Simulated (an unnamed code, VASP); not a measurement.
# Cross-check of CdSe between VASP and the unnamed code

Wanted: the spread between two codes on one cell, functional and k mesh. The cell is generated by rule, not measured, and may not be a known phase. The structure shown is the end of the unnamed-code relaxation below.

Main program and level: unnamed code; plane waves, with VASP 6.6.1 beside it; PBE.

### Step 1. The structure

Symmetry: I-4m2, No. 119, tetragonal system. Conventional cell: a = 4.384 Å, b = 4.384 Å, c = 6.189 Å, α = 90.00°, β = 90.00°, γ = 90.00°. Cd has 4 Se at 2.68 Å nearest. Se has 4 Cd at 2.68 Å nearest. Farther neighbours and most contacts between anions are not listed.

### Step 2. The unnamed code: relaxation, PBE

The unnamed code runs on its default PAW (the set named soft_2) files.

This run makes the geometry at which the two programs are then compared.

Contents of input.yaml:

```yaml
crystal:
  lattice:
    - [4.384, 0.0, 0.0]
    - [0.0, 4.384, 0.0]
    - [0.0, 0.0, 6.2000614198]
  atoms:
    - { symbol: Cd, position: [0.0, 0.0, 0.0] }
    - { symbol: Se, position: [0.5, 0.0, 0.25] }
    - { symbol: Cd, position: [0.5, 0.5, 0.5] }
    - { symbol: Se, position: [0.0, 0.5, 0.75] }
kpoints:
  mp_grid: { grid: [6, 6, 4] }
scf:
  occupations: { method: fixed }
  max_iter: 120
hamiltonian:
  xc: pbe
output: {}
relax:
  f_tol: 0.01
  max_steps: 40
  cell: { fix: [a, b, angles] }
```

Command:

```bash
> dft run input.yaml --threads 4 --pin off --max-ram 10240MiB --backend cpu --events-out ev --progress --plain --runs-dir out
```

Numbers of over 12 decimals in the logs are rounded to 6 here.

The program printed:

```text
Engine: dft, aarch64-unknown-linux-gnu
Pseudopotentials: kind: paw
Pseudopotential: Cd, paw, valence charge 20, recommended cutoff 420 eV (normal), Cd.paw
Pseudopotential: Se, paw, valence charge 16, recommended cutoff 420 eV (normal), Se.paw
Functional definition: PBE
  parameter kappa = 0.804
  parameter beta = 0.066725
  exchange = pbe_x(kappa = kappa, mu = beta*pi^2/3)
  correlation = pbe_c(beta = beta)
Crystal: 4 atoms, lattice volume = 119.162 Å³
Basis set: ecut = 420 eV, 2373 PW (Γ), exchange–correlation on 60×60×90 points (8 copies of the dense FFT grid, shifted against one another)
Bands: 44, of which v1, the nominal top of the filled ones, is band 36 counted from 1 (35 counted from 0)
Symmetry: 16 space group operations
Space group: I-4m2 (ITA 119), of the structure as read, at distance tolerance 4.9e-5 Å
k-points: 30 of 144 (time reversal used)
Non-local potential: Cd, projectors of the file, l = 0: 3, l = 1: 2, l = 2: 2, l = 3: 1
Non-local potential: Se, projectors of the file, l = 0: 2, l = 1: 2, l = 2: 3, l = 3: 1
PAW form: soft (Blöchl's): semilocal exchange-correlation on the pseudo side does not see the compensation charge
PAW one-centre angular grid: Cd, 590 points (default); XC on 64 Gauss nodes
PAW one-centre angular grid: Se, 590 points (default); XC on 64 Gauss nodes
Initial density: superposition of atomic densities (neutral atoms: chi_scale 0, normalization atom), corrected by the library's trained network
Initial wavefunctions: pseudopotential atomic-orbital guess
Functional: x = pbe(κ = 0.804, μ = 0.219515), c = pbe(β = 0.066725)
SCF iter   1: F=—  HF=-27449.588981 eV  |F-HF|=—  |Δ(HF+E_count)|=         —  Δρ=1.06e-3  dr2=2.86e-3  ethr=1.77e-3  ⟨swp⟩=4.8  Hψ=4016  notcnv=0  defer=167
preconditioner: auto → Resta (q_TF=auto, 2.509 Å⁻¹)  ε∞=3.9  [insulator: Δε(μ)=0.474 eV  Ē_g=11.911 eV  n_scr=36 (ndim 8)  ℏωp=20.4 eV  f_vac=0.221  ε∞_Penn≈3.9]
SCF iter   2: F=—  HF=-27449.589671 eV  |F-HF|=—  |Δ(HF+E_count)|=   6.90e-4  Δρ=5.43e-4  dr2=7.16e-4  ethr=3.97e-6  ⟨swp⟩=2.0  Hψ=2160  notcnv=0  defer=180
SCF iter   3: F=—  HF=-27449.589733 eV  |F-HF|=—  |Δ(HF+E_count)|=   6.17e-5  Δρ=2.02e-4  dr2=5.26e-5  ethr=9.94e-7  ⟨swp⟩=2.0  Hψ=1957  notcnv=0  defer=150
automatic band count: iteration 3 solves 43 bands in place of 44: the levels show a gap, and the empty bands left out lie too high to hold charge; the band table lists the bands solved (type scf.n_extra_bands for more)
SCF iter   4: F=—  HF=-27449.589694 eV  |F-HF|=—  |Δ(HF+E_count)|=   3.92e-5  Δρ=1.05e-4  dr2=1.69e-5  ethr=7.31e-8  ⟨swp⟩=2.0  Hψ=2040  notcnv=0  defer=99
SCF iter   5: F=—  HF=-27449.589729 eV  |F-HF|=—  |Δ(HF+E_count)|=   3.47e-5  Δρ=4.19e-5  dr2=2.38e-6  ethr=2.35e-8  ⟨swp⟩=2.0  Hψ=1775  notcnv=0  defer=148
SCF iter   6: F=—  HF=-27449.589729 eV  |F-HF|=—  |Δ(HF+E_count)|=   8.62e-7  Δρ=1.13e-5  dr2=1.04e-7  ethr=3.30e-9  ⟨swp⟩=2.0  Hψ=1768  notcnv=0  defer=148
SCF iter   7: F=-27449.589730 eV  HF=-27449.589730 eV  |F-HF|=5.60e-9  |Δ(HF+E_count)|=   2.52e-7  Δρ=3.38e-6  dr2=1.01e-8  ethr=1.39e-10  ⟨swp⟩=4.0  Hψ=3785  notcnv=0
SCF 1 converged in 7 iterations: F = -27449.589730 eV  dr2 = 1.01e-8
  greatest PAW one-centre occupation: 1.000 electrons in one spin orbital (limit 2), on the Cd atom at site 2 (counted from 0), in its partial waves of l = 0
relax step   1: F+E_penalty+E_count = -27449.58972969 eV  Δ(F+E_penalty+E_count) = +0.000e0 eV  max|allowed force component| = 1.214e-17 eV/Å  Δτ_max = 0.0000 Å  P = -0.086 GPa  Ω = 119.162 Å³  fix = [a, b, alpha, beta, gamma]  reactions: a -0.079, b -0.079 GPa  (7 SCF iters, dr2 threshold 1.00e-7 eV, accepted)
[...]
relax step   2: F+E_penalty+E_count = -27449.58983739 eV  Δ(F+E_penalty+E_count) = -1.077e-4 eV  max|allowed force component| = 5.334e-17 eV/Å  Δτ_max = 0.0000 Å  P = -0.009 GPa  Ω = 118.955 Å³  energy of the carried Pulay correction = +4.283e-5 eV  fix = [a, b, alpha, beta, gamma]  reactions: a -0.012, b -0.012 GPa  (5 SCF iters, dr2 threshold 2.45e-8 eV, accepted)
[...]
relax step   3: F+E_penalty+E_count = -27449.58980129 eV  Δ(F+E_penalty+E_count) = +3.610e-5 eV  max|allowed force component| = 5.334e-17 eV/Å  Δτ_max = 0.0000 Å  P = -0.008 GPa  Ω = 118.955 Å³  fix = [a, b, alpha, beta, gamma]  reactions: a -0.012, b -0.012 GPa  stress off target by 1.22e-3 GPa on what of the cell is left free  SCF on the basis re-selected at this cell (its energy is not comparable with the rows above)  (5 SCF iters)
basis re-selected at this cell: Δ(F+E_penalty+E_count) = +3.610e-5 eV, ΔP = +0.000 GPa vs the last step (what re-selecting the basis moved, of the pressure what is left beyond the Pulay correction that the steps carried, after the strain that the cell walked since its last selection, with what the two solves' SCF thresholds leave and, on support functions, any second-order correction that the steps lacked; it is no m [...]
SCF converged after 5 iterations
Free energy (F): -27449.589801 eV
Harris-Foulkes:  -27449.589801 eV  (|F-HF|=1.82e-11)
Internal energy: -27449.589801 eV  (E = F + TS)
E sigma→0 (E₀):  -27449.589801 eV
Fermi energy:    6.702133 eV
--- Per-component energies (eV) ---
  E_band       = -1826.968780
  E_kinetic    = 1245.561623
  E_local      = -13009.190018  (includes V_loc(G=0)·N_el)
  E_nonlocal   = -1124.294271
  E_hartree    = 6171.361119
  E_xc         = -561.032142
  E_vxc        = -638.407267  (∫ρ·V_xc dr)
  E_paw        = -11989.808889  (= ΣΔE_a)
  E_vpaw       = -643.359762  (= ΣTr[D̂ρ^β])
  E_aug_tail   = -0.001241  (compensation charges beyond the density's cutoff)
  E_ewald      = -8182.185982
  E_smearing   = -0.000000  (= −TS)
  E_closure    = 0.000000  (closes the sum)
  Σ components = -27449.589801   (vs F -27449.589801, Δ=0.00e0)
--- Forces (eV/Å), atoms counted from 1 ---
  atom   1  Cd     0.00000000     0.00000000     0.00000000
  atom   2  Se    -0.00000000    -0.00000000    -0.00000000
  atom   3  Cd     0.00000000     0.00000000     0.00000000
  atom   4  Se    -0.00000000    -0.00000000    -0.00000000
  max |Σ_I F_I| component: 9.19e-17 eV/Å
--- Stress (GPa, compression-positive) ---
       -0.012012       0.000000      -0.000000
        0.000000      -0.012012      -0.000000
       -0.000000       0.000000      -0.001219
  P = ⅓ Tr σ = -0.0084 GPa (-0.084 kbar)
--- Relaxed structure (2 steps of the walk, 2 accepted, 1 SCFs on fresh bases) ---
  F+E_penalty+E_count = -27449.58980129 eV   max|allowed force component| = 5.334e-17 eV/Å   (the final SCF, on the basis selected at the relaxed cell)
  cell:  # Å, volume = 118.9549 Å³
    - [4.384, 0.0, 0]
    - [0.0, 4.384, 0.0]
    - [0, 0.0, 6.189293]
  atoms:
    - { symbol: Cd, position: [0, 0, 0] }
    - { symbol: Se, position: [0.5, 0, 0.25] }
    - { symbol: Cd, position: [0.5, 0.5, 0.5] }
    - { symbol: Se, position: [0, 0.5, 0.750000] }
```

The job ended after 7.8 s (4 threads of Arm Neoverse V1, shared host; peak memory 0.46 GiB).

In the SCF lines HF is the Harris–Foulkes energy and dr2 the Hartree energy of the density residual, in eV; the loop may stop once dr2 is under the threshold and the program's other checks hold. Hψ counts applications of the Hamiltonian.

### Step 3. VASP: single point, PBE

The same cell, functional and mesh now go to VASP, with its own data sets.

Lines of VASP's logs that name or quote its potential files are left out.

Contents of INCAR:

```
SYSTEM = CdSe
ALGO     = Normal         ! electronic algorithm
EDIFF    = 1E-7           ! SCF threshold, eV
ENCUT    = 520            ! plane-wave cutoff, eV
GGA      = PE             ! functional
ISIF     = 2              ! what is computed and relaxed
ISMEAR   = 0              ! smearing method
LASPH    = .TRUE.         ! aspherical terms in the spheres
LCHARG   = .FALSE.        ! write CHGCAR
LREAL    = .FALSE.        ! projectors in reciprocal space
LWAVE    = .FALSE.        ! write WAVECAR
NBANDS   = 26             ! bands
NELM     = 80             ! most SCF steps
PREC     = Accurate       ! precision mode
SIGMA    = 0.01           ! smearing width, eV
```

Contents of POSCAR:

```
CdSe
1.0
    4.3840000000      0.0000000000      0.0000000000
    0.0000000000      4.3840000000      0.0000000000
    0.0000000000      0.0000000000      6.1892934793
Cd Se
2 2
Direct
    0.0000000000      0.0000000000      0.0000000000
    0.5000000000      0.5000000000      0.5000000000
    0.5000000000      0.0000000000      0.2500000000
    0.0000000000      0.5000000000      0.7500000000
```

Contents of KPOINTS:

```
k-points
0
G
  6 6 4
  0 0 0
```

Potentials, in the order of the species: Cd and Se (PBE family, release 64).

Command:

```bash
> mpirun -np 1 vasp_std > vasp.out
```

The program printed:

```text
[banner, memory and clock lines left out]
POSCAR found type information on POSCAR CdSe
 POSCAR found :  2 types and       4 ions
 LDA part: xc-table for (Slater+PW92), standard interpolation
 POSCAR, INCAR and KPOINTS ok, starting setup
 FFT: planning ... GRIDC
 FFT: planning ... GRID_SOFT
 FFT: planning ... GRID
 WAVECAR not read
 entering main loop
N       E                     dE             d eps       ncg     rms          rms(c)
DAV:   1     0.242732334714E+03    0.24273E+03   -0.17123E+04  1576   0.124E+03
DAV:   2     0.143314264202E+01   -0.24130E+03   -0.23325E+03  1706   0.308E+02
DAV:   3    -0.116561187533E+02   -0.13089E+02   -0.13018E+02  1824   0.715E+01
DAV:   4    -0.117656871714E+02   -0.10957E+00   -0.10949E+00  1724   0.629E+00
DAV:   5    -0.117663701150E+02   -0.68294E-03   -0.68291E-03  1752   0.472E-01    0.782E+00
DAV:   6    -0.110278395556E+02    0.73853E+00   -0.12471E+00  1776   0.105E+01    0.628E+00
DAV:   7    -0.109954355910E+02    0.32404E-01   -0.44977E-01  1632   0.339E+00    0.265E+00
DAV:   8    -0.109957549446E+02   -0.31935E-03   -0.40668E-02  1628   0.199E+00    0.357E-01
DAV:   9    -0.109957341124E+02    0.20832E-04   -0.64777E-03  1722   0.891E-01    0.886E-02
DAV:  10    -0.109959089033E+02   -0.17479E-03   -0.74786E-04  1612   0.289E-01    0.720E-02
DAV:  11    -0.109960141691E+02   -0.10527E-03   -0.26276E-04  1606   0.909E-02    0.267E-02
DAV:  12    -0.109959982910E+02    0.15878E-04   -0.42357E-05  1668   0.637E-02    0.862E-03
DAV:  13    -0.109960001924E+02   -0.19015E-05   -0.14859E-05  1620   0.161E-02    0.977E-03
DAV:  14    -0.109960000807E+02    0.11179E-06   -0.73494E-07  1712   0.380E-03    0.451E-03
DAV:  15    -0.109960002634E+02   -0.18271E-06   -0.94035E-08  1172   0.160E-03    0.203E-03
DAV:  16    -0.109960004000E+02   -0.13660E-06   -0.49633E-08   970   0.120E-03    0.251E-04
DAV:  17    -0.109960003750E+02    0.24957E-07   -0.86643E-09   828   0.876E-04
   1 F= -.10996000E+02 E0= -.10996000E+02  d E =-.258539E-54
```

From OUTCAR (step 3):

```text
 ion  position               nearest neighbor table
   1  0.000  0.000  0.000-   3 2.68   4 2.68   4 2.68   3 2.68
   2  0.500  0.500  0.500-   3 2.68   4 2.68   3 2.68   4 2.68
   3  0.500  0.000  0.250-   1 2.68   2 2.68   2 2.68   1 2.68
   4  0.000  0.500  0.750-   1 2.68   2 2.68   1 2.68   2 2.68

   2 primitive cells build up your supercell.

   2 primitive cells build up your supercell.

----------------------------------------------------------------------------------------

  volume of cell :      59.4774

  direct lattice vectors                    reciprocal lattice vectors
    -2.192000000 -2.192000000 -3.094646740    -0.000000000 -0.228102190 -0.161569330
     2.192000000  2.192000000 -3.094646740     0.228102190  0.000000000 -0.161569330
     2.192000000 -2.192000000  3.094646740     0.228102190 -0.228102190  0.000000000

 Following reciprocal coordinates:
            Coordinates               Weight
  0.000000  0.000000  0.000000      1.000000
  0.166667  0.000000  0.000000      4.000000
  0.333333  0.000000  0.000000      4.000000
  0.500000  0.000000  0.000000      2.000000
  0.166667  0.166667  0.000000      4.000000
  0.333333  0.166667  0.000000      8.000000
  0.500000  0.166667  0.000000      4.000000
  0.333333  0.333333  0.000000      4.000000
  0.500000  0.333333  0.000000      4.000000
  0.500000  0.500000  0.000000      1.000000
  0.000000  0.000000  0.250000      2.000000
  0.166667  0.000000  0.250000      8.000000
[...]
band No.  band energies     occupation
      1     -11.4305      2.00000
      2     -11.4305      2.00000
      3      -7.1453      2.00000
      4      -7.1453      2.00000
      5      -7.1225      2.00000
      6      -7.1225      2.00000
      7      -6.9609      2.00000
      8      -6.9609      2.00000
      9      -6.9053      2.00000
     10      -6.9053      2.00000
     11      -6.6785      2.00000
     12      -6.6785      2.00000
     13      -3.2186      2.00000
     14      -3.2186      2.00000
     15      -1.0082      2.00000
     16      -1.0082      2.00000
     17      -0.5107      2.00000
     18      -0.5107      2.00000
     19       3.9408      0.00000
     20       3.9408      0.00000
     21       5.9342      0.00000
     22       5.9342      0.00000
     23       7.3239      0.00000
     24       7.3239      0.00000
     25       7.9299      0.00000
     26       7.9299      0.00000

 k-point    18 :       0.3333    0.3333    0.2500
  band No.  band energies     occupation
      1     -11.4428      2.00000
      2     -11.3677      2.00000
      3      -7.1185      2.00000
      4      -7.1139      2.00000
      5      -7.1080      2.00000
      6      -7.0737      2.00000
      7      -7.0062      2.00000
      8      -6.9716      2.00000
      9      -6.9129      2.00000
     10      -6.9012      2.00000
     11      -6.7619      2.00000
     12      -6.5467      2.00000
     13      -3.2294      2.00000
     14      -2.8214      2.00000
     15      -1.8113      2.00000
     16      -1.1145      2.00000
     17      -0.7835      2.00000
     18      -0.6837      2.00000
     19       4.3449      0.00000
     20       4.3769      0.00000
     21       4.9400      0.00000
     22       5.8208      0.00000
     23       7.2039      0.00000
     24       8.0576      0.00000
     25       8.7832      0.00000
     26       8.8984      0.00000

 k-point    19 :       0.5000    0.3333    0.2500
  band No.  band energies     occupation
      1     -11.3787      2.00000
      2     -11.3787      2.00000
      3      -7.1066      2.00000
      4      -7.1066      2.00000
      5      -7.0698      2.00000
      6      -7.0698      2.00000
      7      -6.9967      2.00000
      8      -6.9967      2.00000
      9      -6.8988      2.00000
     10      -6.8988      2.00000
     11      -6.6071      2.00000
     12      -6.6071      2.00000
     13      -3.1906      2.00000
     14      -3.1906      2.00000
     15      -1.4908      2.00000
     16      -1.4908      2.00000
     17      -0.8850      2.00000
     18      -0.8850      2.00000
     19       4.2361      0.00000
     20       4.2361      0.00000
     21       5.2493      0.00000
     22       5.2493      0.00000
     23       7.8879      0.00000
     24       7.8879      0.00000
     25       9.0017      0.00000
     26       9.0017      0.00000

 k-point    20 :       0.5000    0.5000    0.2500
  band No.  band energies     occupation
      1     -11.3527      2.00000
      2     -11.3527      2.00000
      3      -7.0821      2.00000
      4      -7.0821      2.00000
      5      -7.0587      2.00000
      6      -7.0587      2.00000
      7      -6.9993      2.00000
      8      -6.9993      2.00000
      9      -6.8958      2.00000
     10      -6.8958      2.00000
     11      -6.5649      2.00000
     12      -6.5649      2.00000
     13      -3.2726      2.00000
     14      -3.2726      2.00000
     15      -1.3369      2.00000
     16      -1.3369      2.00000
     17      -1.3180      2.00000
     18      -1.3180      2.00000
     19       4.4468      0.00000
     20       4.4468      0.00000
     21       4.7019      0.00000
     22       4.7019      0.00000
     23       8.7268      0.00000
     24       8.7268      0.00000
     25       8.7976      0.00000
     26       8.7976      0.00000

 [... further k-points ...]

------------------------ aborting loop because EDIFF is reached ----------------------------------------

  FORCE on cell =-STRESS in cart. coord.  units (eV):
  Direction    XX          YY          ZZ          XY          YZ          ZX
  --------------------------------------------------------------------------------------
  augment    56.11925    56.11925    56.11545    -0.00000    -0.00000    -0.00000
  -------------------------------------------------------------------------------------
  Total        0.1782207      0.1782207      0.1855330      0.0000000      0.0000000      0.0000000
  in kB        2.4004164      2.4004164      2.4989035      0.0000000      0.0000000      0.0000000
  external PRESSURE =       2.4332454 kB  Pullay stress =       0.0000000 kB

 VOLUME and BASIS-vectors are now :
 -----------------------------------------------------------------------------
  energy-cutoff  :      520.00
  volume of cell :      118.95
      direct lattice vectors                 reciprocal lattice vectors
     4.384000000  0.000000000  0.000000000     0.228102190  0.000000000  0.000000000
     0.000000000  4.384000000  0.000000000     0.000000000  0.228102190  0.000000000
     0.000000000  0.000000000  6.189293479     0.000000000  0.000000000  0.161569330

 POSITION                                       TOTAL-FORCE (eV/Angst)
 -----------------------------------------------------------------------------------
      0.00000      0.00000      0.00000        -0.000000      0.000000     -0.000000
      2.19200      2.19200      3.09465         0.000000      0.000000     -0.000000
      2.19200      0.00000      1.54732        -0.000000     -0.000000     -0.000000
      0.00000      2.19200      4.64197        -0.000000     -0.000000      0.000000
 -----------------------------------------------------------------------------------
    total drift:                                0.000000      0.000000      0.000000

  FREE ENERGIE OF THE ION-ELECTRON SYSTEM (eV)
  ---------------------------------------------------
  free  energy   TOTEN  =       -10.9960003750 eV

  energy  without entropy=      -10.9960003750  energy(sigma->0) =      -10.99600038

[... 4 further parts left out ...]
```

The run ends at a pressure of 0.24 GPa.

### Step 4. Side by side

Known differences besides the potentials themselves: fixed occupations in the unnamed code, narrow Gaussian smearing in VASP; the data sets hold 72 valence electrons in the unnamed code (on its default PAW (the set named soft_2) files) and 36 in VASP; the cutoff is 420 eV in the unnamed code and 520 eV in VASP; the unnamed code's pressure holds a Pulay correction, VASP's none. Total energies have different zeros and are not compared.

Both answers:

```tsv
quantity	unnamed code	VASP	difference
pressure (GPa)	-0.01	0.24	-0.25
gap on the k mesh (eV)	0.490	0.489	+0.001
```

A gap on the mesh is an upper bound, since the band edges may lie between its points.

### Step 5. What came out

* difference in gap on the k mesh (single point, PBE): 0.0012 eV

What this shows: The difference in gap on the k mesh is 0.0012 eV (single point, PBE), within the 0.08 eV picked in this series as the mark of a large difference. The data sets hold unlike numbers of valence electrons (72 in the unnamed code and 36 in VASP), so part of the differences may come from the potentials. 1 further pair of this series is not shown here. Such differences can come from data sets, numerical settings and the points named under the comparisons, not from the functional's error against experiment.

[Lines on the potential files, build, host, timing and source positions are cut from VASP's logs without a mark.]

[Logs are printed without paths, hosts, clocks, repeated set-up lines and the standing remarks that a program may print on its own settings, such as how far it seeks lower states.]

[Hosts, paths, dates, database ids (printed as entryN), source tags and the programs' standing remarks are cut or masked in the printed files.]

[VASP runs that did not converge can be left out without a line of their own.]
